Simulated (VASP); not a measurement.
Computed with PBE GGA, VASP's PBE PAW potentials (set 64) (plane waves; VASP 6.6.1).

Input for VASP

### INCAR
```
ALGO=Normal
EDIFF=1E-7
EDIFFG=-0.01
ENCUT=520
GGA=PE
IBRION=2
ISIF=4
ISMEAR=0
LASPH=.True.
LCHARG=.False.
LMAXMIX=4
LREAL=.False.
LWAVE=.False.
NELM=100
NSW=30
PREC=Accurate
SIGMA=0.05
SYSTEM=MoTe2
```

POSCAR:
```
MoTe2
1.0
  1.7610169351  -3.0501703744   0.0000000000
  1.7610169351   3.0501703744   0.0000000000
  0.0000000000   0.0000000000  14.8480751455
Te Mo
4 2
Cartesian
  1.7610169351   1.0167254916  12.9269346900
  1.7610169351  -1.0167254916   5.5028971172
  1.7610169351  -1.0167254916   1.9211404555
  1.7610169351   1.0167254916   9.3451780283
  1.7610169351   1.0167254916   3.7120187864
  1.7610169351  -1.0167254916  11.1360563591
```

**KPOINTS**
```
kpoints
0
G
7 7 2
0 0 0
```

POTCAR, in this order: Te Mo_sv (PBE.64 set). Program: vasp_std.

The resulting files:

OSZICAR:
```
       N       E                     dE             d eps       ncg     rms          rms(c)
DAV:   1     0.414227379903E+03    0.41423E+03   -0.27085E+04  1136   0.149E+03
DAV:   2    -0.137040168781E+02   -0.42793E+03   -0.42000E+03  1222   0.349E+02
DAV:   3    -0.365697584473E+02   -0.22866E+02   -0.22636E+02  1205   0.696E+01
DAV:   4    -0.372724875930E+02   -0.70273E+00   -0.69900E+00  1298   0.116E+01
DAV:   5    -0.372964942198E+02   -0.24007E-01   -0.23987E-01  1274   0.214E+00    0.219E+01
DAV:   6    -0.365211241202E+02    0.77537E+00   -0.86633E+00  1143   0.147E+01    0.893E+00
DAV:   7    -0.364402425447E+02    0.80882E-01   -0.82169E+00  1084   0.117E+01    0.649E+00
DAV:   8    -0.360385549908E+02    0.40169E+00   -0.16301E+00  1256   0.595E+00    0.301E+00
DAV:   9    -0.360367024835E+02    0.18525E-02   -0.28402E-01  1310   0.239E+00    0.118E+00
DAV:  10    -0.360308175337E+02    0.58849E-02   -0.46188E-02  1257   0.110E+00    0.293E-01
DAV:  11    -0.360312496959E+02   -0.43216E-03   -0.21871E-03  1219   0.252E-01    0.192E-01
DAV:  12    -0.360311695253E+02    0.80171E-04   -0.23839E-04  1208   0.771E-02    0.117E-01
DAV:  13    -0.360311590534E+02    0.10472E-04   -0.11647E-04  1204   0.569E-02    0.517E-02
DAV:  14    -0.360311622765E+02   -0.32231E-05   -0.11036E-05  1303   0.133E-02    0.359E-02
DAV:  15    -0.360311625601E+02   -0.28360E-06   -0.19023E-06  1039   0.611E-03    0.154E-02
DAV:  16    -0.360311619193E+02    0.64088E-06   -0.13390E-06  1182   0.569E-03    0.486E-03
DAV:  17    -0.360311618994E+02    0.19853E-07   -0.27812E-07   971   0.237E-03
   1 F= -.36031162E+02 E0= -.36031162E+02  d E =-.360312E+02
       N       E                     dE             d eps       ncg     rms          rms(c)
DAV:   1    -0.360577940864E+02   -0.26632E-01   -0.96367E-01  1049   0.552E+00    0.802E-01
DAV:   2    -0.360530562972E+02    0.47378E-02   -0.60059E-02  1172   0.105E+00    0.462E-01
DAV:   3    -0.360518473240E+02    0.12090E-02   -0.20846E-02  1208   0.672E-01    0.416E-01
DAV:   4    -0.360505739722E+02    0.12734E-02   -0.44585E-03  1260   0.289E-01    0.168E-01
DAV:   5    -0.360504736954E+02    0.10028E-03   -0.12595E-03  1315   0.148E-01    0.672E-02
DAV:   6    -0.360504597030E+02    0.13992E-04   -0.13370E-04  1186   0.544E-02    0.737E-02
DAV:   7    -0.360504584275E+02    0.12754E-05   -0.17025E-05  1264   0.186E-02    0.357E-02
DAV:   8    -0.360504572157E+02    0.12119E-05   -0.27776E-06  1208   0.879E-03    0.169E-02
DAV:   9    -0.360504569555E+02    0.26014E-06   -0.86357E-07  1180   0.369E-03    0.921E-03
DAV:  10    -0.360504569298E+02    0.25723E-07   -0.31498E-08   692   0.896E-04
   2 F= -.36050457E+02 E0= -.36050457E+02  d E =-.192950E-01
       N       E                     dE             d eps       ncg     rms          rms(c)
DAV:   1    -0.360505505701E+02   -0.93615E-04   -0.39558E-03  1049   0.353E-01    0.503E-02
DAV:   2    -0.360505298458E+02    0.20724E-04   -0.23567E-04  1178   0.662E-02    0.275E-02
DAV:   3    -0.360505236177E+02    0.62281E-05   -0.77734E-05  1215   0.416E-02    0.260E-02
DAV:   4    -0.360505182138E+02    0.54038E-05   -0.16701E-05  1288   0.176E-02    0.105E-02
DAV:   5    -0.360505175396E+02    0.67420E-06   -0.45497E-06  1336   0.896E-03    0.440E-03
DAV:   6    -0.360505174051E+02    0.13450E-06   -0.46164E-07   986   0.318E-03    0.464E-03
DAV:   7    -0.360505173079E+02    0.97258E-07   -0.70859E-08   636   0.144E-03
   3 F= -.36050517E+02 E0= -.36050517E+02  d E =-.193554E-01
       N       E                     dE             d eps       ncg     rms          rms(c)
DAV:   1    -0.360740568504E+02   -0.23539E-01   -0.95915E-01   992   0.609E+00    0.120E+00
DAV:   2    -0.360614618846E+02    0.12595E-01   -0.70399E-02  1125   0.126E+00    0.572E-01
DAV:   3    -0.360586663992E+02    0.27955E-02   -0.98913E-03  1185   0.503E-01    0.195E-01
DAV:   4    -0.360577023486E+02    0.96405E-03   -0.57567E-03  1247   0.327E-01    0.257E-01
DAV:   5    -0.360574901202E+02    0.21223E-03   -0.15980E-03  1258   0.162E-01    0.296E-02
DAV:   6    -0.360574845808E+02    0.55395E-05   -0.13080E-04  1267   0.515E-02    0.286E-02
DAV:   7    -0.360574864594E+02   -0.18786E-05   -0.12179E-05  1191   0.158E-02    0.143E-02
DAV:   8    -0.360574859037E+02    0.55567E-06   -0.34178E-06  1166   0.779E-03    0.395E-03
DAV:   9    -0.360574859332E+02   -0.29486E-07   -0.27049E-07   905   0.241E-03
   4 F= -.36057486E+02 E0= -.36057486E+02  d E =-.696863E-02
       N       E                     dE             d eps       ncg     rms          rms(c)
DAV:   1    -0.362117939065E+02   -0.15431E+00   -0.86939E+00   992   0.183E+01    0.343E+00
DAV:   2    -0.360978028815E+02    0.11399E+00   -0.60710E-01  1118   0.375E+00    0.166E+00
DAV:   3    -0.360735263950E+02    0.24276E-01   -0.83019E-02  1199   0.148E+00    0.571E-01
DAV:   4    -0.360651974520E+02    0.83289E-02   -0.48841E-02  1240   0.975E-01    0.735E-01
DAV:   5    -0.360634791425E+02    0.17183E-02   -0.13054E-02  1251   0.469E-01    0.864E-02
DAV:   6    -0.360634360577E+02    0.43085E-04   -0.11265E-03  1274   0.152E-01    0.809E-02
DAV:   7    -0.360634493221E+02   -0.13264E-04   -0.54891E-05  1132   0.347E-02    0.225E-02
DAV:   8    -0.360634502680E+02   -0.94591E-06   -0.12141E-05  1216   0.194E-02    0.624E-03
DAV:   9    -0.360634506870E+02   -0.41907E-06   -0.11781E-06  1019   0.531E-03    0.859E-03
DAV:  10    -0.360634506702E+02    0.16843E-07   -0.65655E-07  1125   0.356E-03
   5 F= -.36063451E+02 E0= -.36063451E+02  d E =-.129334E-01
       N       E                     dE             d eps       ncg     rms          rms(c)
DAV:   1    -0.360722414984E+02   -0.87908E-02   -0.47082E-01   992   0.428E+00    0.858E-01
DAV:   2    -0.360660722431E+02    0.61693E-02   -0.33899E-02  1132   0.895E-01    0.421E-01
DAV:   3    -0.360646616440E+02    0.14106E-02   -0.50487E-03  1199   0.360E-01    0.140E-01
DAV:   4    -0.360641897671E+02    0.47188E-03   -0.27163E-03  1226   0.230E-01    0.185E-01
DAV:   5    -0.360640873607E+02    0.10241E-03   -0.72703E-04  1251   0.113E-01    0.205E-02
DAV:   6    -0.360640877047E+02   -0.34397E-06   -0.55828E-05  1244   0.344E-02    0.212E-02
DAV:   7    -0.360640895316E+02   -0.18269E-05   -0.41362E-06  1029   0.969E-03    0.764E-03
DAV:   8    -0.360640894425E+02    0.89125E-07   -0.68612E-07  1054   0.413E-03
   6 F= -.36064089E+02 E0= -.36064089E+02  d E =-.135721E-01
       N       E                     dE             d eps       ncg     rms          rms(c)
DAV:   1    -0.360641121413E+02   -0.22610E-04   -0.35598E-03  1035   0.306E-01    0.466E-02
DAV:   2    -0.360641044919E+02    0.76494E-05   -0.19197E-04  1149   0.578E-02    0.226E-02
DAV:   3    -0.360641009062E+02    0.35856E-05   -0.52040E-05  1217   0.340E-02    0.225E-02
DAV:   4    -0.360640974007E+02    0.35055E-05   -0.95876E-06  1207   0.134E-02    0.108E-02
DAV:   5    -0.360640965010E+02    0.89970E-06   -0.34076E-06  1277   0.802E-03    0.366E-03
DAV:   6    -0.360640963861E+02    0.11487E-06   -0.23098E-07   719   0.246E-03    0.356E-03
DAV:   7    -0.360640963224E+02    0.63719E-07   -0.46639E-08   531   0.124E-03
   7 F= -.36064096E+02 E0= -.36064096E+02  d E =-.687995E-05
```

**OUTCAR**
```
------------------------ aborting loop because EDIFF is reached ----------------------------------------
  FORCE on cell =-STRESS in cart. coord.  units (eV):
  Direction    XX          YY          ZZ          XY          YZ          ZX
  --------------------------------------------------------------------------------------
  Total        0.4495786      0.4495784      0.4104139      0.0000000      0.0000000      0.0000000
  in kB        4.5157345      4.5157330      4.1223498      0.0000000      0.0000000      0.0000000
  external PRESSURE =       4.3846058 kB  Pullay stress =       0.0000000 kB
  volume of cell :      159.51
      direct lattice vectors                 reciprocal lattice vectors
     1.773650964 -3.072053068 -0.000000000     0.281904394 -0.162757605 -0.000000000
     1.773650964  3.072053068 -0.000000000     0.281904394  0.162757605 -0.000000000
     0.000000000  0.000000000 14.637298003     0.000000000 -0.000000000  0.068318620
 POSITION                                       TOTAL-FORCE (eV/Angst)
 -----------------------------------------------------------------------------------
      1.77365      1.02402     12.78954        -0.000000      0.000000     -0.007760
      1.77365     -1.02402      5.47089         0.000000     -0.000000     -0.007760
      1.77365     -1.02402      1.84775         0.000000      0.000000      0.007760
      1.77365      1.02402      9.16640         0.000000      0.000000      0.007760
      1.77365      1.02402      3.65932        -0.000000     -0.000000     -0.000000
      1.77365     -1.02402     10.97797         0.000000      0.000000     -0.000000
 -----------------------------------------------------------------------------------
    total drift:                               -0.000264      0.001654     -0.000026
  FREE ENERGIE OF THE ION-ELECTRON SYSTEM (eV)
  ---------------------------------------------------
  free  energy   TOTEN  =       -36.0640963224 eV

  energy  without entropy=      -36.0640963224  energy(sigma->0) =      -36.06409632

 reached required accuracy - stopping structural energy minimisation
```
(Selected blocks of OUTCAR.)

**CONTCAR**
```
MoTe2
   1.00000000000000
     1.7736509643809595   -3.0720530684490712   -0.0000000000000000
     1.7736509643809595    3.0720530684490712   -0.0000000000000000
     0.0000000000000000    0.0000000000000000   14.6372980025631723
  Te              Mo
     4     2
Direct
     0.3333330000000032    0.6666669999999968    0.8737639404853355
     0.6666669999999968    0.3333330000000032    0.3737639404853356
     0.6666669999999968    0.3333330000000032    0.1262360595146645
     0.3333330000000032    0.6666669999999968    0.6262360595146645
     0.3333330000000032    0.6666669999999968    0.2500000000000000
     0.6666669999999968    0.3333330000000032    0.7500000000000000
```

**OUTCAR**
```
 val. band max:        7.2214222035   @ k =   0.0000   0.0000   0.0000

 cond. band min:       8.2554157486   @ k =   0.2857   0.1429   0.0000


 Fermi energy:         7.4576819153

 k-point     1 :       0.0000    0.0000    0.0000
  band No.  band energies     occupation
      1     -53.4850      2.00000
      2     -53.4850      2.00000
      3     -27.6339      2.00000
      4     -27.6339      2.00000
      5     -27.5260      2.00000
      6     -27.5260      2.00000
      7     -27.5260      2.00000
      8     -27.5260      2.00000
      9      -5.4565      2.00000
     10      -5.2767      2.00000
     11      -4.5836      2.00000
     12      -4.2973      2.00000
     13       1.7931      2.00000
     14       2.6921      2.00000
     15       4.5527      2.00000
     16       5.5642      2.00000
     17       5.5642      2.00000
     18       5.5725      2.00000
     19       5.5725      2.00000
     20       6.3274      2.00000
     21       6.3274      2.00000
     22       6.3460      2.00000
     23       6.3460      2.00000
     24       6.4040      2.00000
     25       6.6449      2.00000
     26       7.2214      2.00000
     27      10.2175      0.00000
     28      10.2175      0.00000
     29      10.2917      0.00000
     30      10.2917      0.00000
     31      10.4556      0.00000

 k-point     2 :       0.1429    0.0000    0.0000
  band No.  band energies     occupation
      1     -53.4834      2.00000
      2     -53.4834      2.00000
      3     -27.6291      2.00000
      4     -27.6291      2.00000
      5     -27.5482      2.00000
      6     -27.5482      2.00000
      7     -27.5312      2.00000
      8     -27.5312      2.00000
      9      -5.1821      2.00000
     10      -5.0051      2.00000
     11      -4.3848      2.00000
     12      -4.1147      2.00000
     13       2.0956      2.00000
     14       2.9798      2.00000
     15       4.3828      2.00000
     16       4.9601      2.00000
     17       4.9914      2.00000
...
```

Without a dispersion term in the relaxation, distances and binding between the weakly bound layers, chains or molecules are unreliable, and so is what depends on them. Unless said otherwise, spin-orbit coupling is left out, though it shifts the bands of the heavy elements here.

The compound is MoTe2 in the 2H layered structure. This cell is one point of a volume scan, at 0.97 of the reference volume. Symmetry was kept, so distortions that lower it aren't found.
